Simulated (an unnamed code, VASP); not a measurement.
# Cross-check of Ga12Ge13O44 (amorphous 32Ga2O3-68GeO2 (mol %)) between VASP and the unnamed code, part 2 of 3

Aim: how closely do two programs agree when they are given the same cell, functional and k mesh? Of the first pair: The structure shown is the start of the unnamed-code relaxation below; VASP solves that cell, so the two are compared at the walk's first step.

VASP 6.6.1 and the unnamed code.

So far: Starting point; the unnamed code: relaxation, RPBE.

## (3) VASP: single point, RPBE, start cell, pair 1

Level of this step: RPBE; plane waves and PAW (Ga_d, Ge_d, O) (VASP).

The same cell, functional, mesh and smearing now go to VASP, with its own data sets.

Lines of VASP's logs that name or quote its potential files are left out.

Input file INCAR:

```
SYSTEM = Ga12Ge13O44
PREC = Accurate
ENCUT = 520
EDIFF = 1E-06
NELM = 120
ISMEAR = 0
SIGMA = 0.025
LREAL = Auto
ALGO = Normal
GGA = RP
NBANDS = 352
LORBIT = 11
LWAVE = .FALSE.
LCHARG = .FALSE.
ISIF = 2
LASPH = .TRUE.
GGA_COMPAT = .FALSE.
EFERMI = MIDGAP
NCORE = 2
```

Input file POSCAR:

```
Ga12Ge13O44
1.0
    9.3832600000      0.0000000000      0.0000000000
    0.0000000000      9.3832600000      0.0000000000
    0.0000000000      0.0000000000      9.3832600000
Ga Ge O
12 13 44
Direct
    0.3125246450      0.1619053506      0.8496194286
    0.9266075969      0.2716753026      0.8476265179
    0.7860061429      0.8162408374      0.5524092906
    0.4765507936      0.6218947359      0.6072409802
    0.7212845003      0.4092394328      0.6442217310
    0.2788050209      0.5684165205      0.2507017817
    0.0219113613      0.9295916345      0.7477252042
    0.5311799950      0.3688909825      0.3342974616
    0.2608155375      0.4929736573      0.8775734659
    0.5503204643      0.0631550229      0.1790742237
    0.8313208842      0.9222594280      0.1628005619
    0.3854737053      0.8446531376      0.9054315877
    0.0623237553      0.7179168008      0.0437481217
    0.6220119660      0.6879378809      0.2938317813
    0.9129556252      0.5735213561      0.3333489640
    0.0324727227      0.5968714498      0.6841971767
    0.0663522059      0.3314199969      0.1500118296
    0.2396715001      0.8286885368      0.4954035165
    0.6804245007      0.0264939904      0.8449302268
    0.5892088677      0.3659069449      0.9741283946
    0.9161847801      0.1387364306      0.4641990097
    0.7324852983      0.6792948293      0.8781489589
    0.1929606555      0.9924589109      0.1684169468
    0.2320622044      0.3182369454      0.5384802297
    0.4917160987      0.0703380275      0.5649102764
    0.9150337942      0.4520497141      0.7394658147
    0.9326929020      0.9703770331      0.5494785394
    0.6648542191      0.5964025296      0.7173839369
    0.0849171823      0.2062929089      0.5189880702
    0.3025387765      0.3729727195      0.3749549730
    0.5215351594      0.1262461021      0.3886389165
    0.8704544050      0.7658319177      0.7477252042
    0.8569942643      0.0750911730      0.3016009361
    0.9252860946      0.3383685414      0.0365651170
    0.2010068995      0.9199148270      0.3397220156
    0.1247647406      0.7717147345      0.6286194777
    0.8771045458      0.0625475581      0.8204930909
    0.5934611212      0.8529658136      0.2127405614
    0.8242018232      0.7640308379      0.3180451144
    0.0885513137      0.6268823415      0.8758789589
    0.0550235206      0.6435396653      0.2205630026
    0.8629410248      0.7250358617      0.0187887792
    0.2595579788      0.7407553452      0.0599045534
    0.3780775551      0.9230693810      0.5704414031
    0.4185112637      0.3611857713      0.8955629493
    0.6909006038      0.2855617344      0.8356583959
    0.9377444513      0.6060686798      0.5153219670
    0.6230563791      0.8330153912      0.8778612124
    0.6528754399      0.5380219668      0.9791053429
    0.5600399008      0.2836967110      0.1390454917
    0.1389282616      0.2630748802      0.8494169404
    0.2029145521      0.4462201836      0.0883914546
    0.3085068516      0.6682325759      0.4417547846
    0.2087121107      0.9672224792      0.8375234194
    0.6049390084      0.7326984438      0.4777550659
    0.0445367601      0.9059218225      0.0892653513
    0.9972866573      0.4035591042      0.3070574619
    0.3798679777      0.6615504633      0.7881056264
    0.6509997591      0.0033890141      0.6408433743
    0.7314408852      0.5232403237      0.3154873679
    0.1883673691      0.4690693853      0.6450423414
    0.4913537513      0.0659685440      0.8448236540
    0.1358802804      0.1663494351      0.1695572754
    0.3611537994      0.0157088261      0.0952334263
    0.4814105119      0.5741181636      0.2407052560
    0.7082826225      0.0420855865      0.0354993893
    0.3588305131      0.2016143643      0.6207011209
    0.7972495700      0.2575757253      0.5364979762
    0.5388532344      0.4312573668      0.5347714973
```

Input file KPOINTS:

```
Automatic mesh
0
Gamma
1 1 1
0 0 0
```

The projector-augmented-wave data sets are Ga_d, Ge_d and O (PBE family, release 64).

On the command line:

```console
> mpirun -np 8 vasp_gam
```

Numbers of over 12 decimals in the logs are rounded to 6 here.

Output:

```text
[banner, memory and clock lines left out]
running    8 mpi-ranks, on    1 nodes
[...]
|                                                                             |
|               ----> ADVICE to this user running VASP <----                  |
|                                                                             |
|     You enforced a specific xc type in the INCAR file but a different       |
|     [... a line on the potential file left out ...]
|     I HOPE YOU KNOW WHAT YOU ARE DOING!                                     |
|                                                                             |

 LDA part: xc-table for (Slater+PW92), standard interpolation
 POSCAR, INCAR and KPOINTS ok, starting setup
[...]
entering main loop
       N       E                     dE             d eps       ncg     rms          rms(c)
DAV:   1     0.189010408823E+05    0.18901E+05   -0.20163E+05   832   0.445E+03
DAV:   2     0.469188103647E+04   -0.14209E+05   -0.13121E+05   704   0.126E+03
DAV:   3     0.362451086400E+03   -0.43294E+04   -0.40691E+04   864   0.421E+02
DAV:   4    -0.380595601523E+03   -0.74305E+03   -0.71725E+03   824   0.186E+02
[...]
DAV:  17    -0.387333785119E+03   -0.15639E-04   -0.12710E-04  1040   0.383E-02    0.748E-03
DAV:  18    -0.387333788423E+03   -0.33041E-05   -0.12241E-05   776   0.166E-02    0.516E-03
DAV:  19    -0.387333789165E+03   -0.74206E-06   -0.53374E-06   688   0.111E-02
   1 F= -.38733379E+03 E0= -.38733379E+03  d E =-.598208-122
```

Parts of OUTCAR (step 3):

```text
 POSITION                                       TOTAL-FORCE (eV/Angst)
 -----------------------------------------------------------------------------------
      2.93250      1.51920      7.97220        -0.981804      0.141352     -0.545088
      8.69460      2.54920      7.95350         0.949176      0.327095      0.955526
      7.37530      7.65900      5.18340         0.204945     -0.189229     -0.738821
      4.47160      5.83540      5.69790         0.652910     -0.135487     -0.022557
      6.76800      3.84000      6.04490         0.385894      0.066301      0.097248
      2.61610      5.33360      2.35240        -0.472957      0.130676      0.061770
      0.20560      8.72260      7.01610         0.124061      0.295977     -0.494173
      4.98420      3.46140      3.13680        -0.541873      0.560852      0.563234
      2.44730      4.62570      8.23450        -0.021987     -0.202150      0.144050
      5.16380      0.59260      1.68030        -0.400146     -0.787334      0.426978
      7.80050      8.65380      1.52760        -0.011019     -0.340683      0.969703
      3.61700      7.92560      8.49590        -0.994727     -0.437328     -0.271851
      0.58480      6.73640      0.41050         0.018963     -0.188652      0.297637
      5.83650      6.45510      2.75710         1.422929      0.407331      0.262917
[...]
-----------------------------------------------------------------------------------
    total drift:                                0.008182      0.017011      0.004945

  FREE ENERGIE OF THE ION-ELECTRON SYSTEM (eV)
  ---------------------------------------------------
  free  energy   TOTEN  =      -387.3337891649 eV

  energy  without entropy=     -387.3337891649  energy(sigma->0) =     -387.33378916

[... 2 further parts left out ...]
```

The run ends at a pressure of 0.13 GPa, with forces up to 2.5 eV/Å.

## (4) Differences

Known differences besides the potentials themselves: the cutoff is 420 eV in the unnamed code and 520 eV in VASP (PREC = Accurate, projectors in real space); the unnamed code makes its cores anew for this functional, VASP keeps those of its PBE data sets. Total energies have different zeros and are not compared.

Forces on 8 of the 69 atoms, those with the largest forces and the largest differences (eV/Å; atoms numbered as in POSCAR):

```tsv
atom	unnamed code x, y, z	VASP x, y, z
O27	0.168, -1.936, 1.381	0.171, -1.848, 1.328
O31	0.469, 1.219, -2.250	0.455, 1.196, -2.154
O34	-1.724, -0.262, -1.485	-1.634, -0.264, -1.401
O50	-0.170, -1.129, 2.326	-0.147, -1.082, 2.213
O52	1.959, 1.341, -0.009	1.887, 1.278, 0.019
O55	-0.099, 0.719, 2.403	-0.100, 0.707, 2.319
O66	0.117, 0.350, 2.277	0.112, 0.356, 2.195
O68	-1.349, 0.991, 0.542	-1.270, 0.910, 0.494
```

The forces differ by 42 meV/Å r.m.s., which is 5.0 % of the r.m.s. force of 0.843 eV/Å (both taken over all components).

## (5) the unnamed code: relaxation, RPBE

This run makes the geometry at which the two programs are then compared.

The structure compared here is the end of the unnamed-code relaxation.

This is the run of step 2 again, met here at its other cell.

## (6) VASP: single point, RPBE, relaxed atoms in a fixed cell, pair 2

The same cell, functional, mesh and smearing now go to VASP, with its own data sets.

INCAR is that of step 3.

Input file POSCAR:

```
Ga12Ge13O44
1.0
    9.3832600000      0.0000000000      0.0000000000
    0.0000000000      9.3832600000      0.0000000000
    0.0000000000      0.0000000000      9.3832600000
Ga Ge O
12 13 44
Direct
    0.2859700000      0.1448300000      0.8164600000
    0.9329100000      0.2644600000      0.8709500000
    0.8187300000      0.7795000000      0.5248500000
    0.5055600000      0.6185100000      0.6070700000
    0.7238200000      0.3878600000      0.6516000000
    0.2804500000      0.5545200000      0.2681200000
    0.0007000000      0.9336900000      0.7317100000
    0.5219100000      0.3625300000      0.3437600000
    0.2433200000      0.4567700000      0.9000100000
    0.5466100000      0.0768900000      0.1765300000
    0.8294500000      0.9121900000      0.1681500000
    0.3569900000      0.8433000000      0.8544900000
    0.0813700000      0.7373000000      0.0339600000
    0.6276900000      0.6758900000      0.2839500000
    0.9325400000      0.5855200000      0.3195100000
    0.0244600000      0.5812700000      0.6866700000
    0.0741400000      0.3303100000      0.1622100000
    0.2502500000      0.8169400000      0.5036500000
    0.6624300000      0.0423100000      0.8492200000
    0.5843800000      0.3882200000      0.9780400000
    0.8919800000      0.1321100000      0.4570200000
    0.7391900000      0.6869400000      0.8746700000
    0.1947800000      0.9998100000      0.2046700000
    0.1972400000      0.3174000000      0.5189700000
    0.4772600000      0.0875700000      0.5528400000
    0.9106200000      0.4199800000      0.7395600000
    0.8907500000      0.9640800000      0.5616100000
    0.6699500000      0.5754200000      0.7255200000
    0.0660600000      0.1816200000      0.5346000000
    0.3080100000      0.3716000000      0.3739100000
    0.5180200000      0.1477800000      0.3763300000
    0.8877200000      0.7427800000      0.7412200000
    0.8383800000      0.0776300000      0.2865700000
    0.9230200000      0.3339900000      0.0552200000
    0.1663500000      0.9237000000      0.3744800000
    0.1116500000      0.7701200000      0.6239600000
    0.8769800000      0.0708800000      0.8290800000
    0.6281500000      0.8419200000      0.1958100000
    0.8753200000      0.7769700000      0.3251500000
    0.0941400000      0.5933200000      0.8782900000
    0.0938400000      0.6484900000      0.2108900000
    0.8783900000      0.7463500000      0.0196400000
    0.2727000000      0.7567600000      0.0183600000
    0.3979300000      0.9179900000      0.5695700000
    0.4223300000      0.3797900000      0.8767000000
    0.6898000000      0.2802500000      0.8525300000
    0.9182500000      0.5952100000      0.5166900000
    0.6361600000      0.8444500000      0.8439000000
    0.6572000000      0.5628800000      0.0038400000
    0.5557200000      0.2909700000      0.1463800000
    0.1478900000      0.2715500000      0.8761200000
    0.2300400000      0.4320700000      0.1052500000
    0.3271200000      0.6621000000      0.4350100000
    0.1829600000      0.9702500000      0.8065600000
    0.6257900000      0.7313900000      0.4766200000
    0.0506100000      0.9265700000      0.0975100000
    0.0265800000      0.4140500000      0.3301700000
    0.3786200000      0.6832200000      0.7415700000
    0.6338800000      0.0825800000      0.6557000000
    0.7546600000      0.5304000000      0.2746700000
    0.1798100000      0.4666700000      0.6371900000
    0.4469000000      0.0349300000      0.8648600000
    0.1326100000      0.1722000000      0.2390500000
    0.3661600000      0.0109000000      0.1370400000
    0.4841500000      0.5525700000      0.2423200000
    0.6967800000      0.0513900000      0.0438700000
    0.3361600000      0.2072200000      0.6218200000
    0.7807100000      0.2759400000      0.4964800000
    0.5522600000      0.4316700000      0.5327700000
```

KPOINTS is that of step 3.

On the command line:

```console
> mpirun -np 8 vasp_gam
```

Output:

```text
[banner, memory and clock lines left out]
running    8 mpi-ranks, on    1 nodes
[...]
[... a notice as in an earlier step ...]

 LDA part: xc-table for (Slater+PW92), standard interpolation
 POSCAR, INCAR and KPOINTS ok, starting setup
[...]
entering main loop
       N       E                     dE             d eps       ncg     rms          rms(c)
DAV:   1     0.189965591472E+05    0.18997E+05   -0.20047E+05   816   0.447E+03
DAV:   2     0.460916184949E+04   -0.14387E+05   -0.13407E+05   704   0.124E+03
DAV:   3     0.351255141990E+03   -0.42579E+04   -0.40294E+04   856   0.419E+02
DAV:   4    -0.376476310391E+03   -0.72773E+03   -0.69886E+03   816   0.183E+02
[...]
DAV:  18    -0.392676209860E+03   -0.45961E-05   -0.36964E-05   848   0.233E-02    0.396E-03
DAV:  19    -0.392676211353E+03   -0.14922E-05   -0.94764E-06   600   0.155E-02    0.265E-03
DAV:  20    -0.392676211348E+03    0.45111E-08   -0.54982E-06   600   0.835E-03
   1 F= -.39267621E+03 E0= -.39267621E+03  d E =0.000000E+00
```

Parts of OUTCAR (step 6):

```text
 POSITION                                       TOTAL-FORCE (eV/Angst)
 -----------------------------------------------------------------------------------
      2.68333      1.35898      7.66106         0.005975      0.022931      0.026422
      8.75374      2.48150      8.17235        -0.002328      0.013438      0.004217
      7.68236      7.31425      4.92480        -0.016624      0.033420      0.001389
      4.74380      5.80364      5.69630        -0.035378      0.019951      0.012586
      6.79179      3.63939      6.11413         0.017132     -0.009431     -0.034356
      2.63154      5.20321      2.51584         0.016437      0.010176      0.006019
      0.00657      8.76106      6.86583         0.024127      0.012996      0.003932
      4.89722      3.40171      3.22559         0.030851     -0.005355      0.010524
      2.28313      4.28599      8.44503         0.035644      0.021111     -0.044269
      5.12898      0.72148      1.65643        -0.010385     -0.043146     -0.005063
      7.78295      8.55932      1.57780         0.010671      0.025121      0.002607
      3.34973      7.91290      8.01790         0.043459     -0.027499     -0.006111
      0.76352      6.91828      0.31866         0.011562     -0.003686      0.008390
      5.88978      6.34205      2.66438        -0.036484     -0.004926     -0.032432
[...]
-----------------------------------------------------------------------------------
    total drift:                               -0.021334      0.000412      0.005152

  FREE ENERGIE OF THE ION-ELECTRON SYSTEM (eV)
  ---------------------------------------------------
  free  energy   TOTEN  =      -392.6762113481 eV

  energy  without entropy=     -392.6762113481  energy(sigma->0) =     -392.67621135

[... 2 parts as in an earlier step ...]
```

The run ends at a pressure of 0.58 GPa, with forces up to 0.13 eV/Å.

## (7) Differences

Compared:

```tsv
quantity	unnamed code	VASP	difference
gap on the k mesh (eV)	1.375	1.359	+0.016
```

Forces on 7 of the 69 atoms, those with the largest forces and the largest differences (eV/Å; atoms numbered as in POSCAR):

```tsv
atom	unnamed code x, y, z	VASP x, y, z
Ge17	-0.022, -0.009, -0.019	-0.038, -0.079, 0.022
Ge23	0.029, -0.016, 0.019	0.040, 0.054, 0.061
O30	0.012, 0.008, 0.006	-0.056, -0.035, 0.081
O31	0.003, 0.003, 0.005	-0.014, -0.043, 0.093
O34	0.005, -0.001, 0.003	0.075, 0.001, 0.053
O53	0.005, -0.002, 0.002	-0.031, 0.081, 0.047
O64	-0.020, -0.019, -0.006	-0.118, -0.023, 0.037
```

The forces differ by 33 meV/Å r.m.s., where the r.m.s. force is 0.009 eV/Å in the unnamed code and 0.033 eV/Å in VASP: the atoms lie near their places of rest in the unnamed code, so a percentage would say little (all taken over all components). A gap on the mesh is an upper bound, since the band edges may lie between its points.

(Continued in part 3 of 3.)

[Lines on the potential files, build, host, timing and source positions are cut from VASP's logs without a mark.]

[Logs are printed without paths, hosts, clocks, repeated set-up lines and the standing remarks that a program may print on its own settings, such as how far it seeks lower states.]

[Hosts, paths, dates, database ids (printed as entryN), source tags and the programs' standing remarks are cut or masked in the printed files.]

[VASP runs that did not converge can be left out without a line of their own.]
